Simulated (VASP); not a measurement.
# LiTiS2O8 (C2/m) in VASP: single point with PBE+U

Aim: the single point of LiTiS2O8 with PBE+U.

All numbers are computed with VASP 6.6.1; they aren't measurements. Logs are shortened: lines on timing, memory, paths and dates and some standing lists are left out, and cuts for length are marked.

## 1. The cell of the first run

Symmetry: C2/m, No. 12, monoclinic system. The conventional cell has a = 8.199 Å, b = 5.324 Å, c = 7.024 Å, α = 90.00°, β = 95.62°, γ = 90.00°. Li (site symmetry 2/m) has 6 O at 1.92 to 2.55 Å within 2.6 Å. Ti (site symmetry 2/m) has 6 O at 2.03 to 2.11 Å within 2.7 Å. S (site symmetry m) has 4 O at 1.45 to 1.51 Å within 1.9 Å. O (site symmetry m) has 1 S at 1.50 Å and 1 Ti at 2.03 Å within 2.1 Å. O (site symmetry m) has 1 S at 1.45 Å and 1 Li at 1.92 Å within 2.0 Å. O (site symmetry 1) has 1 S at 1.51 Å within 2.0 Å.

## 2. Single point, PBE+U, collinear spin

INCAR

```
SYSTEM = LiTiS2O8
PREC     = Accurate       ! precision mode
ENCUT    = 520            ! plane-wave cutoff, eV
EDIFF    = 1E-6           ! SCF threshold, eV
ISMEAR   = -1             ! smearing method
SIGMA    = 0.1231         ! smearing width, eV
LREAL    = .FALSE.        ! projectors in reciprocal space
LASPH    = .TRUE.         ! aspherical terms in the spheres
NELM     = 150            ! most SCF steps
ALGO     = Normal         ! electronic algorithm
ISIF     = 2              ! what is computed and relaxed
LWAVE    = .FALSE.        ! write WAVECAR
LCHARG   = .TRUE.         ! write CHGCAR
ISPIN    = 2              ! spin polarisation
MAGMOM   = 0 1 0 0 0 0 0 0 0 0 0 0 ! initial moments
LORBIT   = 11             ! projections on sites
LMAXMIX  = 4              ! l up to which the mixer works
LDAU     = .TRUE.         ! DFT+U
LDAUTYPE = 2            
LDAUL    = -1 2 -1 -1     ! shell
LDAUU    = 0 3.64 0 0     ! U, eV
LDAUJ    = 0 0 0 0      
LDAUPRINT= 1            
GGA      = PE             ! functional
LELF     = .TRUE.         ! ELF
LVHAR    = .TRUE.       
NBANDS   = 54             ! bands
```

KPOINTS

```
Automatic mesh
0
G
  4 4 3
  0 0 0
```

POSCAR

```
LiTiS2O8
1.0
    4.0895696891      2.6621867610      0.2870943703
    4.0895696891     -2.6621867610      0.2870943703
   -0.1965532155      0.0000000000     -7.0212467145
Li Ti S O
1 1 2 8
Direct
    0.0000000000      0.0000000000      0.5000000000
    0.0000000000      0.0000000000      0.0000000000
    0.3333757992      0.3333757992      0.7729667498
    0.6666242008      0.6666242008      0.2270332502
    0.2387573003      0.2387573003      0.9454540657
    0.7612426997      0.7612426997      0.0545459343
    0.2277733366      0.2277733366      0.5942248368
    0.7722266634      0.7722266634      0.4057751632
    0.6715503033      0.2128110067      0.7850792083
    0.7871889933      0.3284496967      0.2149207917
    0.3284496967      0.7871889933      0.2149207917
    0.2128110067      0.6715503033      0.7850792083
```

Potentials or basis: VASP PAW PBE potentials, release 64 (Li_sv, Ti_sv, S, O).

Launch:

```sh
> cat potpaw_PBE.64/Li_sv/POTCAR potpaw_PBE.64/Ti_sv/POTCAR potpaw_PBE.64/S/POTCAR potpaw_PBE.64/O/POTCAR > POTCAR
> mpirun -np 1 vasp_std > vasp.out
```

OUTCAR:

```text
SYSTEM = LiTiS2O8
   PREC = Accurate
   ENCUT = 520
   EDIFF = 1E-6
   ISMEAR = -1
   LREAL = .FALSE.
   LASPH = .TRUE.
   NELM = 150
   ISIF = 2
   ISPIN = 2
   LORBIT = 11
   GGA = PE

 ion  position               nearest neighbor table
   1  0.000  0.000  0.500-   7 1.92   8 1.92
   2  0.000  0.000  0.000-   5 2.03   6 2.03   9 2.11  10 2.11  11 2.11  12 2.11
   3  0.333  0.333  0.773-   7 1.45   5 1.50   9 1.51  12 1.51
   4  0.667  0.667  0.227-   8 1.45   6 1.50  10 1.51  11 1.51
   5  0.239  0.239  0.945-   3 1.50   2 2.03
   6  0.761  0.761  0.055-   4 1.50   2 2.03
   7  0.228  0.228  0.594-   3 1.45   1 1.92
   8  0.772  0.772  0.406-   4 1.45   1 1.92
   9  0.672  0.213  0.785-   3 1.51   2 2.11
  10  0.787  0.328  0.215-   4 1.51   2 2.11
  11  0.328  0.787  0.215-   4 1.51   2 2.11
  12  0.213  0.672  0.785-   3 1.51   2 2.11

  LATTYP: Found a base centered monoclinic cell.
 ALAT       =     8.1992690941
 B/A-ratio  =     0.6493717258
 C/A-ratio  =     0.8566613995
 COS(beta)  =    -0.0979162346

  Lattice vectors:

 A1 = (   4.0895696891,   2.6621867610,   0.2870943703)
 A2 = (   4.0895696891,  -2.6621867610,   0.2870943703)
 A3 = (  -0.1965532155,   0.0000000000,  -7.0212467145)

Analysis of symmetry for initial positions (statically):
=====================================================================
 Subroutine PRICEL returns:
 Original cell was already a primitive cell.

 Routine SETGRP: Setting up the symmetry group for a
 base centered monoclinic supercell.

 Subroutine GETGRP returns: Found  4 space group operations
 (whereof  4 operations were pure point group operations)
 out of a pool of  4 trial point group operations.

The static configuration has the point symmetry C_2h.

Analysis of symmetry for dynamics (positions and initial velocities):
=====================================================================
 Subroutine PRICEL returns:
 Original cell was already a primitive cell.

 Routine SETGRP: Setting up the symmetry group for a
 base centered monoclinic supercell.

 Subroutine GETGRP returns: Found  4 space group operations
 (whereof  4 operations were pure point group operations)
 out of a pool of  4 trial point group operations.

The dynamic configuration has the point symmetry C_2h.

Analysis of structural, dynamic, and magnetic symmetry:
=====================================================================
 Subroutine PRICEL returns:
 Original cell was already a primitive cell.

[... 213 lines left out ...]
  band No.  band energies     occupation
      1     -55.8426      1.00000
      2     -42.1724      1.00000
      3     -32.2774      1.00000
      4     -32.1398      1.00000
      5     -31.7737      1.00000
      6     -22.0388      1.00000
[... 873 lines left out ...]
     48      10.1936      0.00000
     49      10.3203      0.00000
 Fermi energy:         3.3666762032

 spin component 2

 k-point     1 :       0.0000    0.0000    0.0000
  band No.  band energies     occupation
      1     -54.9479      1.00000
      2     -42.1726      1.00000
      3     -31.7896      1.00000
      4     -31.3729      1.00000
      5     -30.3457      1.00000
      6     -22.0350      1.00000
[... 873 lines left out ...]
     48      10.2159      0.00000
     49      10.3669      0.00000
 [bands above 49 left out]

------------------------ aborting loop because EDIFF is reached ----------------------------------------

  FORCE on cell =-STRESS in cart. coord.  units (eV):
  Direction    XX          YY          ZZ          XY          YZ          ZX
  --------------------------------------------------------------------------------------
  -------------------------------------------------------------------------------------
  Total       -0.4128229     -0.5120551     -0.8676292      0.0000000      0.0000000      0.2229333
  in kB       -4.3347925     -5.3767674     -9.1104270      0.0000000      0.0000000      2.3408813
  external PRESSURE =      -6.2739956 kB  Pullay stress =       0.0000000 kB

 VOLUME and BASIS-vectors are now :
 -----------------------------------------------------------------------------
  energy-cutoff  :      520.00
  volume of cell :      152.58
      direct lattice vectors                 reciprocal lattice vectors
     4.089569689  2.662186761  0.287094370     0.122502998  0.187815523 -0.003429357
     4.089569689 -2.662186761  0.287094370     0.122502998 -0.187815523 -0.003429357
    -0.196553215  0.000000000 -7.021246715     0.010018141  0.000000000 -0.142705297

 POSITION                                       TOTAL-FORCE (eV/Angst)
 -----------------------------------------------------------------------------------
     -0.09828      0.00000     -3.51062         0.000000      0.000000     -0.000000
      0.00000      0.00000      0.00000         0.000000      0.000000     -0.000000
      2.57480      0.00000     -5.23577        -0.047315      0.000000      0.131846
      5.40779      0.00000     -1.21129         0.047315      0.000000     -0.131846
      1.76700      0.00000     -6.50117         0.183615      0.000000      0.192522
      6.21559      0.00000      0.05412        -0.183615      0.000000     -0.192522
      1.74619      0.00000     -4.04141         0.152759      0.000000     -0.234814
      6.23639      0.00000     -2.40564        -0.152759      0.000000      0.234814
      3.46235      1.22125     -5.25834        -0.105193     -0.169544      0.013023
      4.52024      1.22125     -1.18872         0.105193     -0.169544     -0.013023
      4.52024     -1.22125     -1.18872         0.105193      0.169544     -0.013023
      3.46235     -1.22125     -5.25834        -0.105193      0.169544      0.013023
 -----------------------------------------------------------------------------------
    total drift:                                0.000000     -0.000000     -0.000000

  FREE ENERGIE OF THE ION-ELECTRON SYSTEM (eV)
  ---------------------------------------------------
  free  energy   TOTEN  =       -77.7956110942 eV

  energy  without entropy=      -77.7955708960  energy(sigma->0) =      -77.79559100

 total charge

# of ion       s       p       d       tot
------------------------------------------
    1        2.007   0.032   0.000   2.039
    2        2.149   6.157   1.643   9.949
    3        1.224   2.252   0.000   3.476
    4        1.224   2.252   0.000   3.476
    5        1.576   3.603   0.000   5.179
    6        1.576   3.603   0.000   5.179
    7        1.586   3.586   0.000   5.171
    8        1.586   3.586   0.000   5.171
    9        1.573   3.580   0.000   5.153
   10        1.573   3.580   0.000   5.153
   11        1.573   3.580   0.000   5.153
   12        1.573   3.580   0.000   5.153
--------------------------------------------------
tot         19.219  39.388   1.643  60.250

 magnetization (x)

# of ion       s       p       d       tot
------------------------------------------
    1       -0.000  -0.000   0.000  -0.000
    2        0.006   0.006   0.905   0.916
    3        0.002   0.005   0.000   0.007
    4        0.002   0.005   0.000   0.007
    5       -0.000  -0.004   0.000  -0.004
    6       -0.000  -0.004   0.000  -0.004
    7        0.000  -0.001   0.000  -0.001
    8        0.000  -0.001   0.000  -0.001
    9       -0.000  -0.003   0.000  -0.003
   10       -0.000  -0.003   0.000  -0.003
   11       -0.000  -0.003   0.000  -0.003
   12       -0.000  -0.003   0.000  -0.003
--------------------------------------------------
tot          0.009  -0.007   0.905   0.907
```

Wall time 3.5 min (1 thread of Intel Xeon 6975P-C (Granite Rapids), shared host); peak memory 0.42 GiB.

What came out:

```
Free energy                                           : -77.7956 eV
Largest force                                         : 0.280 eV/Å
Band gap on the k mesh                                : 2.64 eV (least direct gap 2.70 eV)
Net moment                                            : 1.00 μB per cell
Site moments                                          : Li -0.00; Ti +0.92; S +0.01; O -0.00 μB
Valence electrons inside the program's atomic spheres : Li 2.04; Ti 9.95; S 3.48; O 5.18, 5.17, 5.15 (each value once)
```

Forces in eV/Å, atoms in the order of the input:
```
Li   0.000  0.000  0.000
Ti   0.000  0.000  0.000
S   -0.047  0.000  0.132
S    0.047  0.000 -0.132
O    0.184  0.000  0.193
O   -0.184  0.000 -0.193
O    0.153  0.000 -0.235
O   -0.153  0.000  0.235
O   -0.105 -0.170  0.013
O    0.105 -0.170 -0.013
O    0.105  0.170 -0.013
O   -0.105  0.170  0.013
```

Eigenvalues of the final occupation matrices:
```tsv
site	spin	trace	eigenvalues
site 2 d	1	1.29	0.05 0.06 0.13 0.15 0.89
site 2 d	2	0.38	0.02 0.04 0.05 0.12 0.14
```

Caveat: the cutoff is under 1.25 times the usual one of these potentials, so pressure, stress and relaxed cells hold a basis-set (Pulay) error.
